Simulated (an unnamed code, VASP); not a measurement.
# Cross-check of CdO between VASP and the unnamed code, part 2 of 3

Aim: how closely do two programs agree when they are given the same cell, functional and k mesh? The cell is taken from a series of runs on this material, whose earlier steps may have relaxed, scaled, displaced or heated it; both programs get it as it stands.

VASP 6.6.1 and the unnamed code.

So far: The starting structure; VASP: zone-centre phonons, LDA, pair 1.

## Step 3: unnamed code: zone-centre phonons, LDA, pair 1

Level of this step: the unnamed code beside VASP: Kohn-Sham DFT, plane waves, LDA (unnamed code).

The unnamed code runs on its PAW soft_1 files.

The same cell, functional (in two slightly different forms) and mesh now go to the unnamed code, which takes its cutoff from its data sets.

input.yaml reads:

```yaml
crystal:
  lattice:
    - [3.6445298728, 0.0, 0.0]
    - [-1.8222649364, 3.1562554547, 0.0]
    - [0.0, 0.0, 23.8]
  atoms:
    - { symbol: Cd, position: [0.3333333333, 0.6666666667, 0.4201680672] }
    - { symbol: O, position: [0.6666666667, 0.3333333333, 0.4201680672] }
  periodic: [true, true, false]
kpoints:
  mp_grid: { grid: [9, 9, 1] }
hamiltonian:
  xc: lda
  pseudopotentials: { kind: paw, paw: { folder: soft_1 }, xc_functional: pbe }
scf:
  occupations: { method: fixed }
output:
  eigenvalues: true
phonons:
  method: dfpt
```

Run with:

```console
$ dft run input.yaml --threads 4 --pin off --max-ram 16384MiB --backend cpu --events-out ev --progress --plain --runs-dir out
```

Numbers of over 12 decimals in the logs are rounded to 6 here.

The log of the run:

```text
Warning: crystal.symmetry: narrowed to the stabiliser of the run's FFT grids — unitary ops 12 → 6. A phonons.method: dfpt run fills in the rows of the dynamical matrix that it does not solve by its symmetry operations, which is exact only for operations that map its FFT grids onto themselves: filled in by any other, the frequencies could depend on the order in which like atoms are typed, or, by more than the grids' own error, on where the crystal sits among the grids' points. Excluded: 6 operations. The run can therefore solve more perturbations, solve them on more k-points, or both, and cost more. [rest of the remark cut]
Engine: dft, aarch64-unknown-linux-gnu
Pseudopotentials: kind: paw
Pseudopotential: Cd, paw, valence charge 20, recommended cutoff 420 eV (normal), soft_1/Cd.paw
Pseudopotential: O, paw, valence charge 6, recommended cutoff 420 eV (normal), soft_1/O.paw
Functional definition: SPW92
  exchange = slater_x
  correlation = pw_c
Crystal: 2 atoms, lattice volume = 273.773 Å³
Basis set: ecut = 420 eV, 5263 PW (Γ), exchange–correlation on 50×50×320 points (8 copies of the dense FFT grid, shifted against one another)
Bands: 17, of which v1, the nominal top of the filled ones, is band 13 counted from 1 (12 counted from 0)
Symmetry: 12 space group operations
k-points: 25 of 81 (irreducible under 2 space group operations, time reversal used)
Non-local potential: Cd, projectors of the file, l = 0: 3, l = 1: 2, l = 2: 2, l = 3: 1
Non-local potential: O, projectors of the file, l = 0: 2, l = 1: 2, l = 2: 1
PAW form: soft (Blöchl's): semilocal exchange-correlation on the pseudo side does not see the compensation charge
PAW frozen core: Cd, regenerated for the run's functional, and the local potential with it (the file was generated under x = pbe(κ = 0.804, μ = 0.219515), c = pbe(β = 0.066725))
PAW frozen core: O, regenerated for the run's functional, and the local potential with it (the file was generated under x = pbe(κ = 0.804, μ = 0.219515), c = pbe(β = 0.066725))
PAW one-centre angular grid: Cd, 590 points (default); XC on 64 Gauss nodes
PAW one-centre angular grid: O, 110 points (default); XC on 64 Gauss nodes
Initial density: superposition of atomic densities (neutral atoms: chi_scale 0, normalization atom)
Initial wavefunctions: pseudopotential atomic-orbital guess
Functional: x = slater, c = lda
SCF iter   1: F=—  HF=-8674.079887 eV  |F-HF|=—  |Δ(HF+E_count)|=         —  Δρ=4.96e-2  dr2=8.54e0  ethr=3.10e-3  ⟨swp⟩=5.8  Hψ=2116  notcnv=0  defer=47
preconditioner: auto → none  [insulator: Δε(μ)=2.586 eV  Ē_g=12.821 eV  n_scr=12 (ndim 8)  ℏωp=9.5 eV  f_vac=0.816  ε∞_Penn≈1.6]
SCF iter   2: F=—  HF=-8673.706435 eV  |F-HF|=—  |Δ(HF+E_count)|=   3.73e-1  Δρ=6.40e-2  dr2=9.38e0  ethr=3.10e-3  ⟨swp⟩=4.5  Hψ=1189  notcnv=0  defer=47
SCF iter   3: F=—  HF=-8671.887184 eV  |F-HF|=—  |Δ(HF+E_count)|=    1.82e0  Δρ=7.97e-3  dr2=1.81e-1  ethr=3.10e-3  ⟨swp⟩=3.9  Hψ=1100  notcnv=0  defer=49
SCF iter   4: F=—  HF=-8671.987756 eV  |F-HF|=—  |Δ(HF+E_count)|=   1.01e-1  Δρ=1.29e-2  dr2=7.47e-1  ethr=6.96e-4  ⟨swp⟩=3.8  Hψ=1259  notcnv=0  defer=50  recentre
SCF iter   5: F=—  HF=-8671.822074 eV  |F-HF|=—  |Δ(HF+E_count)|=   1.66e-1  Δρ=2.84e-3  dr2=1.04e-2  ethr=6.96e-4  ⟨swp⟩=3.0  Hψ=897  notcnv=0  defer=50
SCF iter   6: F=—  HF=-8671.819367 eV  |F-HF|=—  |Δ(HF+E_count)|=   2.71e-3  Δρ=1.46e-3  dr2=6.71e-3  ethr=3.99e-5  ⟨swp⟩=3.7  Hψ=911  notcnv=0  defer=50
SCF iter   7: F=—  HF=-8671.818063 eV  |F-HF|=—  |Δ(HF+E_count)|=   1.30e-3  Δρ=3.77e-4  dr2=4.99e-4  ethr=2.58e-5  ⟨swp⟩=2.0  Hψ=536  notcnv=0  defer=50
SCF iter   8: F=—  HF=-8671.817978 eV  |F-HF|=—  |Δ(HF+E_count)|=   8.50e-5  Δρ=2.82e-5  dr2=2.12e-6  ethr=1.92e-6  ⟨swp⟩=2.2  Hψ=715  notcnv=0  defer=50
SCF iter   9: F=—  HF=-8671.818014 eV  |F-HF|=—  |Δ(HF+E_count)|=   3.63e-5  Δρ=4.09e-6  dr2=1.66e-8  ethr=8.17e-9  ⟨swp⟩=3.7  Hψ=990  notcnv=0  defer=49
SCF iter  10: F=—  HF=-8671.818014 eV  |F-HF|=—  |Δ(HF+E_count)|=  6.29e-10  Δρ=7.07e-7  dr2=5.65e-10  ethr=6.40e-11  ⟨swp⟩=3.1  Hψ=857  notcnv=0  defer=49
SCF iter  11: F=-8671.818014 eV  HF=-8671.818014 eV  |F-HF|=3.09e-11  |Δ(HF+E_count)|=  3.64e-11  Δρ=1.76e-7  dr2=4.19e-11  ethr=1.00e-12  ⟨swp⟩=16.8  Hψ=3595  notcnv=0
SCF 1 converged in 11 iterations: F = -8671.818014 eV  dr2 = 4.19e-11
  greatest PAW one-centre occupation: 1.001 electrons in one spin orbital (limit 2), on the Cd atom at site 0 (counted from 0), in its partial waves of l = 0
DFPT response loops at Γ: preconditioner auto → none (the input reference at scf.mixing.eps_inf says where Resta's filter doesn't serve); β = 0.50; Broyden in place of MSR1
SCF converged after 11 iterations
Free energy (F): -8671.818014 eV
Harris-Foulkes:  -8671.818014 eV  (|F-HF|=3.09e-11)
Internal energy: -8671.818014 eV  (E = F + TS)
E sigma→0 (E₀):  -8671.818014 eV
Fermi energy:    -5.440473 eV
--- Per-component energies (eV) ---
  E_band       = -819.919774
  E_kinetic    = 605.593593
  E_local      = -32438.420590  (includes V_loc(G=0)·N_el)
  E_nonlocal   = 182.958685
  E_hartree    = 15858.419906
  E_xc         = -223.963050
  E_vxc        = -283.884004  (∫ρ·V_xc dr)
  E_paw        = -4114.948212  (= ΣΔE_a)
  E_vpaw       = -603.008281  (= ΣTr[D̂ρ^β])
  E_aug_tail   = 0.001085  (compensation charges beyond the density's cutoff)
  E_ewald      = 11457.677078
  E_core_change = 0.863491  (= ΣΔE_core)
  E_smearing   = -0.000000  (= −TS)
  E_closure    = 0.000000  (closes the sum)
  Σ components = -8671.818014   (vs F -8671.818014, Δ=0.00e0)
--- Band table (eV; the first three rows and the last of 25) ---
  k-point 0: bands = [... 9 lower, -11.7756, -7.2882, -5.4405, -5.4405, -4.7108, -1.1677 (-1.1678°), -0.0539, 0.4005]
  k-point 1: bands = [... 9 lower, -11.7504, -7.1525, -6.1370, -5.6295, -4.0323, -1.0713 (-1.0714°), 0.1410, 0.5722]
  k-point 2: bands = [... 9 lower, -11.6898, -7.1711, -6.8102, -6.1077, -3.0157, -0.7914 (-0.7914°), 0.7181, 1.0906]
  k-point 24: bands = [... 9 lower, -11.5238, -8.3900, -7.3870, -6.2496, -1.1465, -0.0704, 2.1172, 2.4704]
  ° read free of the cell's end (the report's vacuum.weakly_bound_levels)
--- Phonons (Γ-DFPT): 4 representative perturbations + reference, on 25 of 81 k-points (Σ response iterations 17) ---
  ASR residual: 4.379e-4 → 0.000e0 eV/Å²; symmetrization residual: 7.121e-6 eV/Å²
  The last average, over the group as it would stand without the narrowing to the FFT grids, took up to 1.776e-15 eV/Å² of the zone centre's force constants
  ASR residual per site (eV/Å²): 7.66e-5 4.38e-4
  Γ frequencies (cm⁻¹): 0.00 0.00 0.00 207.27 399.08 399.08
  non-analytic LO–TO correction: not included (Born effective charges unavailable; polar crystals: no LO–TO splitting at Γ)
```

Run time: 17 s. Hardware: 4 threads of Arm Neoverse V1, shared host; peak memory 0.72 GiB.

Reading the cycles: dr2 is the Hartree energy of the density residual (eV), the measure of convergence; HF is the Harris–Foulkes estimate of the energy, which meets the free energy F at convergence.

## Step 4: Comparison

Known differences besides the potentials themselves: fixed occupations in the unnamed code, narrow Gaussian smearing in VASP; the unnamed code cuts the interaction across the vacuum, VASP repeats the sheet without a dipole correction; the data sets hold 26 valence electrons in the unnamed code (on its PAW soft_1 files) and 18 in VASP; the cutoff is 420 eV in the unnamed code and 600 eV in VASP; VASP's log shows a relativistic correction to its local exchange, the unnamed code's none. Total energies have different zeros and are not compared.

Compared:

```tsv
quantity	unnamed code	VASP	difference
optical mode 1 (cm⁻¹)	207.3	197.7	+4.86 %
optical mode 2 to 3 (cm⁻¹)	399.1	424.2	-5.92 %
```

Modes are paired by rising frequency, not by their patterns, so a pair may set unlike modes beside each other; they are those without the splitting of longitudinal modes. Where the cell holds vacuum, a pressure given here is an average over it and none of the material.

## Step 5: What the set-up changes

Further runs change the set-up of one program: the unnamed code's method, potentials or start, or VASP's data sets, cutoff or form of LDA. The table gives the unnamed code less VASP for each quantity, since a change that brings one quantity closer may part another.

```tsv
run	optical mode 1 (%)	optical mode 2 to 3 (%)
as above	4.9	-5.9
VASP with the data sets Cd_sv_GW and O	1.8	-1.5
```

## Step 6: VASP: zone-centre phonons, LDA, pair 2

Second derivatives magnify differences that forces hide, and they need a tight electronic threshold.

INCAR reads:

```
SYSTEM = CdO
PREC = Accurate
ENCUT = 600
EDIFF = 1E-08
NELM = 120
ISMEAR = 0
SIGMA = 0.01
LREAL = .FALSE.
ALGO = Normal
GGA = PW92
NBANDS = 15
LORBIT = 11
LWAVE = .FALSE.
LCHARG = .FALSE.
ISIF = 2
IBRION = 8
LASPH = .TRUE.
GGA_COMPAT = .FALSE.
EFERMI = MIDGAP
NELMDL = -8
KPAR = 2
```

POSCAR reads:

```
CdO
1.0
    3.5730685027      0.0000000000      0.0000000000
   -1.7865342514      3.2181428165      0.0000000000
    0.0000000000      0.0000000000     23.8000000000
Cd O
1 1
Direct
    0.3370298093      0.6740596185      0.4201680672
    0.6629701908      0.3259403815      0.4201680672
```

KPOINTS reads:

```
Automatic mesh
0
Gamma
9 9 1
0 0 0
```

PAW data sets: Cd and O (LDA family, release 64).

Run with:

```console
$ mpirun -np 2 vasp_std
```

The log of the run:

```text
[banner, memory and clock lines left out]
running    2 mpi-ranks, on    1 nodes
[...]
[... a notice as in an earlier step ...]

 LDA part: xc-table for (Slater(with rela. corr.)+PW92), standard interpolation
 POSCAR, INCAR and KPOINTS ok, starting setup
[...]
entering main loop
       N       E                     dE             d eps       ncg     rms          rms(c)
DAV:   1     0.153617771721E+03    0.15362E+03   -0.65590E+03   750   0.945E+02
DAV:   2     0.833324895352E+01   -0.14528E+03   -0.13451E+03  1095   0.225E+02
DAV:   3    -0.103783288017E+02   -0.18712E+02   -0.18349E+02   778   0.902E+01
DAV:   4    -0.107584473391E+02   -0.38012E+00   -0.37977E+00   862   0.144E+01
[...]
DAV:  26    -0.835729631578E+01   -0.81068E-07   -0.10770E-09   606   0.213E-04    0.262E-05
DAV:  27    -0.835729633357E+01   -0.17790E-07   -0.27867E-10   599   0.102E-04    0.734E-06
DAV:  28    -0.835729633959E+01   -0.60181E-08   -0.14849E-11   599   0.440E-05
   1 F= -.83572963E+01 E0= -.83572963E+01  d E =0.000000E+00
[...]
RMM:  13    -0.353069249352E+00    0.29932E-07   -0.10415E-09  1475   0.164E-05    0.373E-06
RMM:  14    -0.353069234142E+00    0.15210E-07    0.32217E-09  1522   0.249E-05    0.159E-06
RMM:  15    -0.353069225721E+00    0.84209E-08    0.13843E-08  1371   0.104E-05    0.800E-07
 first order change of Fermi-energy  -0.46435E+00
 force on displaced ion       2 direction 2 :   0.000 -10.211   0.000
 Linear response progress:
  Degree of freedom:   6/  6
       N       E                     dE             d eps       ncg     rms          rms(c)
RMM:   1    -0.386977426845E+00   -0.38698E+00    0.25627E-01  1391   0.341E+00
RMM:   2    -0.381087031144E+00    0.58904E-02   -0.55027E-03  1150   0.490E-01    0.117E-01
RMM:   3    -0.381782907131E+00   -0.69588E-03   -0.54125E-04  1263   0.133E-01    0.643E-02
RMM:   4    -0.382771042145E+00   -0.98814E-03   -0.40917E-04  1247   0.112E-01    0.132E-02
[...]
RMM:  16    -0.382707013200E+00    0.40221E-08   -0.16585E-07  1515   0.577E-05    0.120E-06
RMM:  17    -0.382706992558E+00    0.20642E-07   -0.63435E-08  1348   0.160E-05    0.797E-07
RMM:  18    -0.382706986677E+00    0.58809E-08   -0.29004E-08  1319   0.975E-06    0.199E-07
 first order change of Fermi-energy   0.45256E-03
 force on displaced ion       2 direction 3 :  -0.000   0.003  -2.020
 Linear response finished
```

Parts of OUTCAR (step 6):

```text
  Total       -1.1100356     -1.5978966     -0.0537823      0.0000000      0.0000000      0.0000000
  in kB       -6.4986611     -9.3548246     -0.3148662      0.0000000      0.0000000      0.0000000
  external PRESSURE =      -5.3894507 kB  Pullay stress =       0.0000000 kB

 POSITION                                       TOTAL-FORCE (eV/Angst)
 -----------------------------------------------------------------------------------
      0.00000      2.16922     10.00000        -0.000000      0.000747      0.000000
      1.78653      1.04892     10.00000         0.000000     -0.000747      0.000000
 -----------------------------------------------------------------------------------
    total drift:                               -0.000002      0.000010     -0.000034

[... 2 further parts left out ...]
```

## Step 7: unnamed code: zone-centre phonons, LDA, pair 2

The same cell, functional (in two slightly different forms) and mesh now go to the unnamed code, which takes its cutoff from its data sets.

The cell is taken from a series of runs on this material, whose earlier steps may have relaxed, scaled, displaced or heated it; both programs get it as it stands.

input.yaml, the sections that differ from step 3:

```yaml
crystal:
  lattice:
    - [3.5730685027, 0.0, 0.0]
    - [-1.7865342514, 3.2181428165, 0.0]
    - [0.0, 0.0, 23.8]
  atoms:
    - { symbol: Cd, position: [0.3370298093, 0.6740596185, 0.4201680672] }
    - { symbol: O, position: [0.6629701907, 0.3259403815, 0.4201680672] }
  periodic: [true, true, false]
# kpoints, hamiltonian, scf, output, phonons: as in step 3
```

Run with:

```console
$ dft run input.yaml --threads 4 --pin off --max-ram 16384MiB --backend cpu --events-out ev --progress --plain --runs-dir out
```

The log of the run:

```text
[...]
Crystal: 2 atoms, lattice volume = 273.668 Å³
Basis set: ecut = 420 eV, 5305 PW (Γ), exchange–correlation on 60×60×320 points (8 copies of the dense FFT grid, shifted against one another)
Bands: 17, of which v1, the nominal top of the filled ones, is band 13 counted from 1 (12 counted from 0)
Symmetry: 4 space group operations
[...]
k-point 2: bands = [... 9 lower, -11.7108, -7.3169, -6.8092, -6.0003, -3.0325, -0.8264 (-0.8264°), 0.6905, 1.0598]
  k-point 24: bands = [... 9 lower, -11.4835, -8.3504, -7.4254, -6.2535, -1.1157, 0.0102, 2.0893, 2.4332]
  ° read free of the cell's end (the report's vacuum.weakly_bound_levels)
[...]
ASR residual: 2.607e-4 → 0.000e0 eV/Å²; symmetrization residual: 8.443e-6 eV/Å²
[...]
ASR residual per site (eV/Å²): 3.04e-5 2.61e-4
  Γ frequencies (cm⁻¹): 0.00 0.00 0.00 207.57 376.43 420.00
[...]
[key lines of the parts left out:]
SCF converged after 12 iterations
Free energy (F): -8671.813643 eV
Fermi energy:    -5.338436 eV
```

Wall time 23 s (4 threads of Arm Neoverse V1, shared host); peak memory 0.74 GiB.

## Step 8: Comparison

What differs besides the data sets and the points named for the pairs above, as far as they apply: the data sets hold 26 valence electrons in the unnamed code (on its PAW soft_1 files) and 18 in VASP. Total energies have different zeros and are not compared.

Both answers:

```tsv
quantity	unnamed code	VASP	difference
optical mode 1 (cm⁻¹)	207.6	197.9	+4.88 %
optical mode 2 (cm⁻¹)	376.4	401.8	-6.31 %
optical mode 3 (cm⁻¹)	420.0	445.3	-5.68 %
```

Modes are paired by rising frequency, not by their patterns, so a pair may set unlike modes beside each other; they are those without the splitting of longitudinal modes. Where the cell holds vacuum, a pressure given here is an average over it and none of the material.

[end of part 2 of 3]

[Lines on the potential files, build, host, timing and source positions are cut from VASP's logs without a mark.]

[Logs are printed without paths, hosts, clocks, repeated set-up lines and the standing remarks that a program may print on its own settings, such as how far it seeks lower states.]

[Hosts, paths, dates, database ids (printed as entryN), source tags and the programs' standing remarks are cut or masked in the printed files.]

[VASP runs that did not converge can be left out without a line of their own.]
